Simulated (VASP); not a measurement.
Calculation: PBE GGA, VASP's PBE PAW potentials (set 64) (plane waves; VASP 6.6.1).

VASP ran on this input.

File POSCAR:
```
PbSe(110) slab
56.8471350
  0.0773250591   0.0000000000   0.0000000000
  0.0000000000   0.1093541346   0.0000000000
  0.0000000000   0.0000000000   0.4999999991
Pb Se
6 6
Cart
  0.0000000000   0.0000000000   0.1545980081
  0.0386625295   0.0546770673   0.1870830938
  0.0000000000   0.0000000000   0.2332477030
  0.0386625295   0.0546770673   0.2667522962
  0.0000000000   0.0000000000   0.3129169054
  0.0386625295   0.0546770673   0.3454019910
  0.0386625295   0.0000000000   0.1874930569
  0.0000000000   0.0546770673   0.1537035056
  0.0386625295   0.0000000000   0.2672360689
  0.0000000000   0.0546770673   0.2327639302
  0.0386625295   0.0000000000   0.3462964935
  0.0000000000   0.0546770673   0.3125069423
```

### INCAR
```
! general
SYSTEM  = PbSe(110) slab
PREC    = Normal
ENCUT   = 400
LREAL   = .FALSE.   ! projection in real space or not
LASPH   = .TRUE.   ! aspherical one-centre terms

! electronic loop
EDIFF   = 1E-6   ! SCF stop (eV)
NELM    = 100   ! most electronic steps
NELMIN  = 4
ALGO    = Normal
LMAXMIX = 4   ! l cut-off of mixed one-centre charges

! smearing
ISMEAR  = 0   ! Gaussian
SIGMA   = 0.05

! functional
GGA     = PE

! output
LWAVE   = .FALSE.
LCHARG  = .FALSE.
LORBIT  = 11
LVHAR   = .TRUE.

! other
LDIPOL  = .TRUE.
IDIPOL  = 3
DIPOL   = 0.5 0.5 0.5
```

File KPOINTS:
```
Regular mesh
0
gamma
 5 4 1
0 0 0
```

POTCAR, in this order: Pb_d Se (PBE.64 set). Program: vasp_std. Read from the step before: WAVECAR.

The resulting files:

File OSZICAR:
```
       N       E                     dE             d eps       ncg     rms          rms(c)
DAV:   1    -0.482270527209E+02   -0.48227E+02   -0.93782E-05  1656   0.383E-02    0.894E-03
DAV:   2    -0.482270457167E+02    0.70043E-05   -0.25191E-05  1320   0.234E-02    0.567E-03
DAV:   3    -0.482270445508E+02    0.11659E-05   -0.43905E-06  1224   0.742E-03    0.427E-03
DAV:   4    -0.482270442538E+02    0.29696E-06   -0.12617E-06  1008   0.523E-03
   1 F= -.48227044E+02 E0= -.48227044E+02  d E =-.225822E-12
```

OUTCAR:
```
------------------------ aborting loop because EDIFF is reached ----------------------------------------
  FORCE on cell =-STRESS in cart. coord.  units (eV):
  Direction    XX          YY          ZZ          XY          YZ          ZX
  --------------------------------------------------------------------------------------
  Total       -1.4475823      0.6322631      0.2936844      0.0000000      0.0000000      0.0000000
  in kB       -2.9860881      1.3042391      0.6058152      0.0000000      0.0000000      0.0000000
  external PRESSURE =      -0.3586779 kB  Pullay stress =       0.0000000 kB
  volume of cell :      776.70
      direct lattice vectors                 reciprocal lattice vectors
     4.395708072  0.000000000  0.000000000     0.227494634  0.000000000  0.000000000
     0.000000000  6.216469255  0.000000000     0.000000000  0.160863017  0.000000000
     0.000000000  0.000000000 28.423567452     0.000000000  0.000000000  0.035182072
 POSITION                                       TOTAL-FORCE (eV/Angst)
 -----------------------------------------------------------------------------------
      0.00000      0.00000      8.78845         0.000000      0.000000     -0.017428
      2.19785      3.10823     10.63514         0.000000      0.000000     -0.018331
      0.00000      0.00000     13.25946         0.000000      0.000000     -0.013397
      2.19785      3.10823     15.16410         0.000000      0.000000      0.013397
      0.00000      0.00000     17.78843         0.000000      0.000000      0.018331
      2.19785      3.10823     19.63511         0.000000      0.000000      0.017428
      2.19785      0.00000     10.65844         0.000000      0.000000      0.006952
      0.00000      3.10823      8.73760         0.000000      0.000000     -0.013087
      2.19785      0.00000     15.19160         0.000000      0.000000     -0.010638
      0.00000      3.10823     13.23196         0.000000      0.000000      0.010638
      2.19785      0.00000     19.68596         0.000000      0.000000      0.013087
      0.00000      3.10823     17.76512         0.000000      0.000000     -0.006952
 -----------------------------------------------------------------------------------
    total drift:                                0.000000      0.000000      0.000000
  FREE ENERGIE OF THE ION-ELECTRON SYSTEM (eV)
  ---------------------------------------------------
  free  energy   TOTEN  =       -48.2270442538 eV

  energy  without entropy=      -48.2270442538  energy(sigma->0) =      -48.22704425

 total charge

# of ion       s       p       d       tot
------------------------------------------
    1        1.449   0.567   9.830  11.846
    2        1.466   0.556   9.836  11.858
    3        1.466   0.541   9.835  11.843
    4        1.466   0.541   9.835  11.843
    5        1.466   0.556   9.836  11.858
    6        1.449   0.567   9.830  11.846
    7        1.465   2.324   0.016   3.806
    8        1.467   2.316   0.013   3.796
    9        1.467   2.322   0.015   3.804
   10        1.467   2.322   0.015   3.804
   11        1.467   2.316   0.013   3.796
   12        1.465   2.324   0.016   3.806
--------------------------------------------------
tot         17.561  17.254  59.089  93.904
```
(Selected blocks of OUTCAR.)

The cell is a thin slab with vacuum, built from PbSe (rock salt): (110) face.
